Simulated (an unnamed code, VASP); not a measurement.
# Cross-check of Te2W (2H-WTe2 monolayer) between VASP and the unnamed code

One calculation is typed for both programs; each brings its own data sets. How far apart do they land? Of the first pair: The structure shown is the start of the unnamed-code relaxation below; VASP solves that cell, so the two are compared at the walk's first step.

Program: the unnamed code. Level of theory: plane waves, with VASP 6.6.1 beside it; PBE with D3(BJ). Results are calculated unless marked as measured.

### 1. The starting structure

The cell holds 3 atoms: 2 Te and 1 W. Its edges and angles: a = 3.550 Å, b = 3.550 Å, c = 38.984 Å, α = 90.0°, β = 90.0°, γ = 120.0°. Vacuum lies along c.

As a file:

```cif
data_structure
_symmetry_space_group_name_H-M 'P 1'
_symmetry_Int_Tables_number 1
_cell_length_a 3.5500
_cell_length_b 3.5500
_cell_length_c 38.9836
_cell_angle_alpha 90.000
_cell_angle_beta 90.000
_cell_angle_gamma 120.000
_cell_volume 425.47
loop_
_atom_site_label
_atom_site_type_symbol
_atom_site_fract_x
_atom_site_fract_y
_atom_site_fract_z
_atom_site_occupancy
Te1 Te 0.33333 0.66667 0.44891 1
Te2 Te 0.33333 0.66667 0.55109 1
W3 W 0.00000 0.00000 0.50000 1
```

### 2. The unnamed code: relaxation, PBE with D3(BJ)

The unnamed code runs on its PAW soft_1 files.

The two programs are compared at the cell with which this relaxation starts, whose forces are those of its first step.

Contents of input.yaml:

```yaml
crystal:
  lattice:
    - [3.55, 0.0, 0.0]
    - [-1.775, 3.0743901834, 0.0]
    - [0.0, 0.0, 38.9836318417]
  atoms:
    - { symbol: Te, position: [0.3333333333, 0.6666666667, 0.4489063531] }
    - { symbol: W, position: [0.0, 0.0, 0.5] }
    - { symbol: Te, position: [0.3333333333, 0.6666666667, 0.5510936469] }
  periodic: [true, true, false]
kpoints:
  mp_grid: { grid: [12, 12, 1] }
hamiltonian:
  xc: pbe
  dispersion: d3bj
  pseudopotentials: { kind: paw, paw: { folder: soft_1 } }
scf:
  occupations: { method: fermi_dirac, width: 0.05 }
  convergence: { dr2_threshold: 1.0e-09 }
relax:
  f_tol: 0.004
  max_steps: 90
  cell: {}
output:
  write_potential: true
  write_density: true
  volumetric_format: npy
```

Run with:

```console
dft run input.yaml --threads 2 --pin off --max-ram 3072MiB --backend cpu --events-out ev --progress --plain --runs-dir out
```

Numbers of over 12 decimals in the logs are rounded to 6 here.

The program printed:

```text
Warning: relax.cell: scf.convergence.dr2_threshold = 1e-9 eV is looser than the 1.53419757502e-10 eV advised for a relaxation that steers and ends on the stress (1e-10 eV for each atom of the cell: 3, times the square of relax.cell.stress_2d_tol = 0.05 N/m over 14.0 Å (the atoms' height at the walk's start and 5 Å past either face), 3.576e-2 GPa, over a crystal's default 0.05). What an SCF threshold leaves in a stress goes as its square root, and in the free energy as the threshold itself, and one threshold admits the most on a small cell: [figures from the program's tests cut] Set scf.convergence.dr2_threshold to 1.53419757502e-10 eV or tighter. [rest of the remark cut]
Engine: dft, x86_64-unknown-linux-gnu
Pseudopotentials: kind: paw
Pseudopotential: Te, paw, valence charge 16, recommended cutoff 420 eV (normal), soft_1/Te.paw
Pseudopotential: W, paw, valence charge 14, recommended cutoff 420 eV (normal), soft_1/W.paw
Functional definition: PBE
  parameter kappa = 0.804
  parameter beta = 0.066725
  exchange = pbe_x(kappa = kappa, mu = beta*pi^2/3)
  correlation = pbe_c(beta = beta)
Crystal: 3 atoms, lattice volume = 425.471 Å³
Basis set: ecut = 420 eV, 8213 PW (Γ), exchange–correlation on 48×48×540 points (8 copies of the dense FFT grid, shifted against one another)
Bands: 28, of which v1, the nominal top of the filled ones, is band 23 counted from 1 (22 counted from 0)
Symmetry: 12 space group operations
Space group: P-6m2 (ITA 187), of the structure as read, at distance tolerance 7.5e-5 Å
k-points: 19 of 144 (time reversal used)
Non-local potential: Te, projectors of the file, l = 0: 2, l = 1: 2, l = 2: 2, l = 3: 1
Non-local potential: W, projectors of the file, l = 0: 3, l = 1: 2, l = 2: 2, l = 3: 1
PAW form: soft (Blöchl's): semilocal exchange-correlation on the pseudo side does not see the compensation charge
PAW one-centre angular grid: Te, 590 points (default); XC on 64 Gauss nodes
PAW one-centre angular grid: W, 590 points (default); XC on 64 Gauss nodes
Initial density: superposition of atomic densities (neutral atoms: chi_scale 0, normalization atom)
Initial wavefunctions: pseudopotential atomic-orbital guess
Functional: x = pbe(κ = 0.804, μ = 0.219515), c = pbe(β = 0.066725)
SCF iter   1: F=—  HF=-24347.317999 eV  |F-HF|=—  |Δ(HF+E_count)|=         —  Δρ=1.13e-2  dr2=2.13e0  ethr=3.10e-3  ⟨swp⟩=18.2  Hψ=4187  notcnv=0
preconditioner: auto → Resta (q_TF=auto, 1.883 Å⁻¹)  ε∞=2.2  [insulator: Δε(μ)=1.121 eV  Ē_g=7.059 eV  σ=0.050 eV  W_gap=1.00  n_scr=22 (ndim 8)  ℏωp=7.6 eV  f_vac=0.783  D(μ)=0.00/eV (n_scr^D=0)  ε∞_Penn≈2.2  vacuum switching on, ρ_ref=3.6e-3 e/Å³]
SCF iter   2: F=—  HF=-24347.235339 eV  |F-HF|=—  |Δ(HF+E_count)|=   8.27e-2  Δρ=1.30e-2  dr2=2.56e0  ethr=3.10e-3  ⟨swp⟩=4.4  Hψ=1227  notcnv=0  defer=3
SCF iter   3: F=—  HF=-24346.990987 eV  |F-HF|=—  |Δ(HF+E_count)|=   2.44e-1  Δρ=5.09e-3  dr2=4.00e-1  ethr=3.10e-3  ⟨swp⟩=3.8  Hψ=953  notcnv=0  defer=3
SCF iter   4: F=—  HF=-24346.946823 eV  |F-HF|=—  |Δ(HF+E_count)|=   4.42e-2  Δρ=2.01e-3  dr2=2.66e-2  ethr=8.69e-4  ⟨swp⟩=2.8  Hψ=888  notcnv=0  defer=2
SCF iter   5: F=—  HF=-24346.945323 eV  |F-HF|=—  |Δ(HF+E_count)|=   1.50e-3  Δρ=5.46e-4  dr2=6.30e-4  ethr=5.79e-5  ⟨swp⟩=3.2  Hψ=1144  notcnv=0  defer=2
SCF iter   6: F=—  HF=-24346.945514 eV  |F-HF|=—  |Δ(HF+E_count)|=   1.91e-4  Δρ=2.06e-4  dr2=3.10e-4  ethr=1.37e-6  ⟨swp⟩=3.7  Hψ=1222  notcnv=0  defer=2
SCF iter   7: F=—  HF=-24346.945414 eV  |F-HF|=—  |Δ(HF+E_count)|=   9.99e-5  Δρ=4.15e-5  dr2=1.57e-5  ethr=6.74e-7  ⟨swp⟩=3.8  Hψ=1148  notcnv=0  defer=2
SCF iter   8: F=—  HF=-24346.945404 eV  |F-HF|=—  |Δ(HF+E_count)|=   1.03e-5  Δρ=9.39e-6  dr2=5.03e-7  ethr=3.42e-8  ⟨swp⟩=3.2  Hψ=1097  notcnv=0  defer=2
SCF iter   9: F=—  HF=-24346.945424 eV  |F-HF|=—  |Δ(HF+E_count)|=   2.08e-5  Δρ=1.32e-6  dr2=1.39e-8  ethr=1.09e-9  ⟨swp⟩=4.5  Hψ=1280  notcnv=0  defer=2
SCF iter  10: F=-24346.945424 eV  HF=-24346.945424 eV  |F-HF|=1.13e-10  |Δ(HF+E_count)|=   1.52e-9  Δρ=2.39e-7  dr2=5.82e-10  ethr=2.17e-12  ⟨swp⟩=11.8  Hψ=4988  notcnv=0
SCF 1 converged in 10 iterations: F = -24346.945424 eV  dr2 = 5.82e-10
  greatest PAW one-centre occupation: 0.999 electrons in one spin orbital (limit 2), on the W atom at site 1 (counted from 0), in its partial waves of l = 0
[...]
iter 1 solved again at ethr=7.61e-6 eV; its pass at ethr=3.10e-3 eV (dr2=3.50e-3 eV) is discarded
SCF iter   1: F=—  HF=-24347.373380 eV  |F-HF|=—  |Δ(HF+E_count)|=         —  Δρ=8.87e-4  dr2=3.23e-3  ethr=7.61e-6  ⟨swp⟩=3.5  Hψ=4080  notcnv=0
preconditioner: auto → Resta (q_TF=auto, 1.890 Å⁻¹)  ε∞=2.0  [insulator: Δε(μ)=1.213 eV  Ē_g=7.572 eV  σ=0.050 eV  W_gap=1.00  n_scr=22 (ndim 8)  ℏωp=7.7 eV  f_vac=0.794  D(μ)=0.00/eV (n_scr^D=0)  ε∞_Penn≈2.0  vacuum switching on, ρ_ref=4.2e-3 e/Å³]
SCF iter   2: F=—  HF=-24347.372812 eV  |F-HF|=—  |Δ(HF+E_count)|=   5.68e-4  Δρ=4.29e-4  dr2=1.38e-3  ethr=7.03e-6  ⟨swp⟩=3.1  Hψ=827  notcnv=0
SCF iter   3: F=—  HF=-24347.372841 eV  |F-HF|=—  |Δ(HF+E_count)|=   2.89e-5  Δρ=3.94e-4  dr2=1.72e-3  ethr=3.00e-6  ⟨swp⟩=3.1  Hψ=900  notcnv=0
SCF iter   4: F=—  HF=-24347.372648 eV  |F-HF|=—  |Δ(HF+E_count)|=   1.93e-4  Δρ=1.07e-4  dr2=2.54e-5  ethr=3.00e-6  ⟨swp⟩=2.8  Hψ=760  notcnv=0
SCF iter   5: F=—  HF=-24347.372654 eV  |F-HF|=—  |Δ(HF+E_count)|=   5.60e-6  Δρ=1.90e-5  dr2=2.40e-6  ethr=5.52e-8  ⟨swp⟩=4.0  Hψ=1208  notcnv=0
SCF iter   6: F=—  HF=-24347.372670 eV  |F-HF|=—  |Δ(HF+E_count)|=   1.62e-5  Δρ=4.43e-6  dr2=1.69e-7  ethr=5.22e-9  ⟨swp⟩=2.8  Hψ=963  notcnv=0
SCF iter   7: F=—  HF=-24347.372670 eV  |F-HF|=—  |Δ(HF+E_count)|=   5.17e-9  Δρ=1.13e-6  dr2=1.40e-8  ethr=3.67e-10  ⟨swp⟩=3.8  Hψ=1143  notcnv=0
SCF iter   8: F=-24347.372670 eV  HF=-24347.372670 eV  |F-HF|=1.24e-10  |Δ(HF+E_count)|=  6.91e-10  Δρ=1.76e-7  dr2=1.39e-10  ethr=2.17e-12  ⟨swp⟩=12.4  Hψ=4845  notcnv=0
SCF 3 converged in 8 iterations: F = -24347.372670 eV  dr2 = 1.39e-10
relax step   3: F+E_penalty+E_count = -24347.37266977 eV  Δ(F+E_penalty+E_count) = -8.131e-3 eV  max|allowed force component| = 7.374e-2 eV/Å  Δτ_max = 0.0326 Å  P = -0.196 N/m  Ω = 416.210 Å³  energy of the carried Pulay correction = +3.802e-4 eV  fix = [c, alpha, beta]  reactions: c -0.000 N/m  (8 SCF iters, accepted)
[...]
relax step   4: F+E_penalty+E_count = -24347.37306696 eV  Δ(F+E_penalty+E_count) = -3.972e-4 eV  max|allowed force component| = 2.324e-3 eV/Å  Δτ_max = 0.0044 Å  P = -0.007 N/m  Ω = 415.923 Å³  energy of the carried Pulay correction = +3.922e-4 eV  fix = [c, alpha, beta]  reactions: c -0.000 N/m  (7 SCF iters, accepted)
[...]
relax step   5: F+E_penalty+E_count = -24347.37263269 eV  Δ(F+E_penalty+E_count) = +4.343e-4 eV  max|allowed force component| = 2.174e-3 eV/Å  Δτ_max = 0.0000 Å  P = -0.005 N/m  Ω = 415.923 Å³  fix = [c, alpha, beta]  reactions: c -0.000 N/m  stress off target by 5.28e-3 N/m on what of the cell is left free  SCF on the basis re-selected at this cell (its energy is not comparable with the rows above)  (5 SCF iters)
basis re-selected at this cell: Δ(F+E_penalty+E_count) = +4.343e-4 eV, ΔP = +0.002 N/m vs the last step (what re-selecting the basis moved, of the pressure what is left beyond the Pulay correction that the steps carried, after the strain that the cell walked since its last selection, with what the two solves' SCF thresholds leave and, on support functions, any second-order correction that the steps lacked; it is no m [...]
SCF converged after 5 iterations
Free energy (F): -24347.372633 eV
Harris-Foulkes:  -24347.372633 eV  (|F-HF|=2.00e-10)
Internal energy: -24347.372632 eV  (E = F + TS)
E sigma→0 (E₀):  -24347.372633 eV
Entropy (-TS):   -0.000000 eV (-0.000 meV/atom)
Fermi energy:    -4.052207 eV
--- Per-component energies (eV) ---
  E_band       = -1404.736258
  E_kinetic    = 767.829326
  E_local      = -145397.012058  (includes V_loc(G=0)·N_el)
  E_nonlocal   = 108.293963
  E_hartree    = 72254.241594
  E_xc         = -512.195851
  E_vxc        = -434.811959  (∫ρ·V_xc dr)
  E_paw        = -17922.306453  (= ΣΔE_a)
  E_vpaw       = -957.519740  (= ΣTr[D̂ρ^β])
  E_aug_tail   = 0.000321  (compensation charges beyond the density's cutoff)
  E_ewald      = 66354.942086
  E_disp       = -1.165561  (pairwise vdW)
  E_smearing   = -0.000000  (= −TS)
  E_closure    = -0.000000  (closes the sum)
  Σ components = -24347.372633   (vs F -24347.372633, Δ=0.00e0)
--- Forces (eV/Å), atoms counted from 1 ---
  atom   1  Te    -0.00000000    -0.00000000     0.00217374
  atom   2  W      0.00000000     0.00000000     0.00000000
  atom   3  Te     0.00000000    -0.00000000    -0.00217374
  max |Σ_I F_I| component: 1.67e-16 eV/Å
--- 2D stress c σ (N/m, compression-positive) ---
       -0.005282       0.000000       0.000000
        0.000000      -0.005282       0.000000
        0.000000       0.000000      -0.000000
  P = ½ c Tr σ = -0.0053 N/m
--- Band table (eV; the first three rows and the last of 19) ---
  k-point 0: bands = [... 19 lower, -6.4007, -5.4802, -5.4802, -5.2770, -1.4580, -1.4580, -1.1929, -1.1929, ... 1 higher]
  k-point 1: bands = [... 19 lower, -6.3140, -5.6305, -5.4970, -5.2776, -1.8294, -1.8148, -1.4026, -1.3422, ... 1 higher]
  k-point 2: bands = [... 19 lower, -6.0712, -5.9920, -5.7110, -5.3485, -2.6576, -2.2658, -1.8716, -1.0921, ... 1 higher]
  k-point 18: bands = [... 19 lower, -7.9331, -7.8496, -6.6059, -4.6419, -3.4442, -2.6350, -1.7185, -0.4608, ... 1 higher]
  the weakly bound empty levels are not read free of the cell's end (no_gap_told)
--- Relaxed structure (4 steps of the walk, 4 accepted, 1 SCFs on fresh bases) ---
  F+E_penalty+E_count = -24347.37263269 eV   max|allowed force component| = 2.174e-3 eV/Å   (the final SCF, on the basis selected at the relaxed cell)
  cell:  # Å, volume = 415.9229 Å³
    - [3.509942, 0.0, 0]
    - [-1.754971, 3.039699, 0]
    - [0, 0, 38.9836318417]
  atoms:
    - { symbol: Te, position: [0.333333, 0.666667, 0.453209] }
    - { symbol: W, position: [0, -2.8783559898885975e-17, 0.5] }
    - { symbol: Te, position: [0.333333, 0.666667, 0.546791] }
```

Run time: 30 s. Hardware: 2 threads of AMD EPYC 9R14 (Zen 4), shared host; peak memory 0.72 GiB.

### 3. VASP: single point, PBE with D3(BJ), start cell, pair 1

The same cell, functional, mesh and smearing now go to VASP, with its own data sets.

Lines of VASP's logs that name or quote its potential files are left out.

Contents of INCAR:

```
SYSTEM = Te2W
PREC = Accurate
ENCUT = 520
EDIFF = 1E-06
NELM = 120
ISMEAR = -1
SIGMA = 0.05
LREAL = .FALSE.
ALGO = Normal
GGA = PE
IVDW = 12
NBANDS = 15
LASPH = .TRUE.
LORBIT = 11
LWAVE = .FALSE.
LCHARG = .FALSE.
ISIF = 2
LDIPOL = .TRUE.
IDIPOL = 3
DIPOL = 0.5 0.5 0.5
LVHAR = .TRUE.
GGA_COMPAT = .FALSE.
EFERMI = MIDGAP
NELMDL = -8
```

Contents of POSCAR:

```
Te2W
1.0
    3.5500000000      0.0000000000      0.0000000000
   -1.7750000000      3.0743900000      0.0000000000
    0.0000000000      0.0000000000     38.9836320000
Te W
2 1
Direct
    0.3333332791      0.6666665582      0.4489063513
    0.3333332791      0.6666665582      0.5510936487
    0.0000000000      0.0000000000      0.5000000000
```

Contents of KPOINTS:

```
Automatic mesh
0
Gamma
12 12 1
0 0 0
```

Potentials, in the order of the species: Te and W (PBE family, release 64).

Run with:

```console
mpirun -np 1 vasp_std
```

The program printed:

```text
[banner, memory and clock lines left out]
running    1 mpi-ranks, on    1 nodes
 distrk:  each k-point on    1 cores,    1 groups
 distr:  one band on    1 cores,    1 groups

 POSCAR found type information on POSCAR TeW
 POSCAR found :  2 types and       3 ions
 LDA part: xc-table for (Slater+PW92), standard interpolation
 POSCAR, INCAR and KPOINTS ok, starting setup
 FFT: planning ... GRIDC
 FFT: planning ... GRID_SOFT
 FFT: planning ... GRID
 WAVECAR not read
 entering main loop
       N       E                     dE             d eps       ncg     rms          rms(c)
DAV:   1     0.118658602367E+03    0.11866E+03   -0.49106E+03   570   0.785E+02
DAV:   2    -0.417568766913E+01   -0.12283E+03   -0.11168E+03   980   0.125E+02
DAV:   3    -0.195160972370E+02   -0.15340E+02   -0.15066E+02   829   0.559E+01
DAV:   4    -0.200291706695E+02   -0.51307E+00   -0.50765E+00   734   0.135E+01
DAV:   5    -0.200454388992E+02   -0.16268E-01   -0.16259E-01   835   0.242E+00
DAV:   6    -0.200458654515E+02   -0.42655E-03   -0.42655E-03   827   0.312E-01
DAV:   7    -0.200458688599E+02   -0.34084E-05   -0.34081E-05   868   0.316E-02
DAV:   8    -0.200458689521E+02   -0.92257E-07   -0.92159E-07   691   0.410E-03    0.158E+01
DAV:   9    -0.194489077539E+02    0.59696E+00   -0.32757E+00   822   0.104E+01    0.706E+00
DAV:  10    -0.194638724734E+02   -0.14965E-01   -0.37205E+00   717   0.114E+01    0.483E+00
DAV:  11    -0.190855435599E+02    0.37833E+00   -0.72984E-01   703   0.563E+00    0.938E-01
DAV:  12    -0.190877945840E+02   -0.22510E-02   -0.11634E-01   740   0.194E+00    0.509E-01
DAV:  13    -0.190841468021E+02    0.36478E-02   -0.69827E-03   773   0.572E-01    0.323E-01
DAV:  14    -0.190833020526E+02    0.84475E-03   -0.14460E-03   752   0.220E-01    0.292E-01
[...]
DAV:  20    -0.190832766673E+02   -0.60732E-04   -0.58296E-06   661   0.953E-03    0.640E-03
DAV:  21    -0.190833007009E+02   -0.24034E-04   -0.96550E-07   666   0.537E-03    0.293E-03
DAV:  22    -0.190833266157E+02   -0.25915E-04   -0.11996E-06   543   0.448E-03    0.158E-03
DAV:  23    -0.190833293611E+02   -0.27453E-05   -0.90341E-08   621   0.210E-03    0.251E-03
DAV:  24    -0.190833385106E+02   -0.91496E-05   -0.25215E-07   525   0.189E-03    0.110E-03
DAV:  25    -0.190833416655E+02   -0.31549E-05   -0.10804E-07   551   0.107E-03    0.122E-03
DAV:  26    -0.190833444030E+02   -0.27374E-05   -0.53216E-08   523   0.830E-04    0.497E-04
DAV:  27    -0.190833450920E+02   -0.68903E-06   -0.11863E-08   544   0.421E-04
   1 F= -.20178672E+02 E0= -.20178667E+02  d E =-.877081E-05
```

(Continued in part 2 of 2.)

[Lines on the potential files, build, host, timing and source positions are cut from VASP's logs without a mark.]

[Logs are printed without paths, hosts, clocks, repeated set-up lines and the standing remarks that a program may print on its own settings, such as how far it seeks lower states.]

[Hosts, paths, dates, database ids (printed as entryN), source tags and the programs' standing remarks are cut or masked in the printed files.]

[VASP runs that did not converge can be left out without a line of their own.]
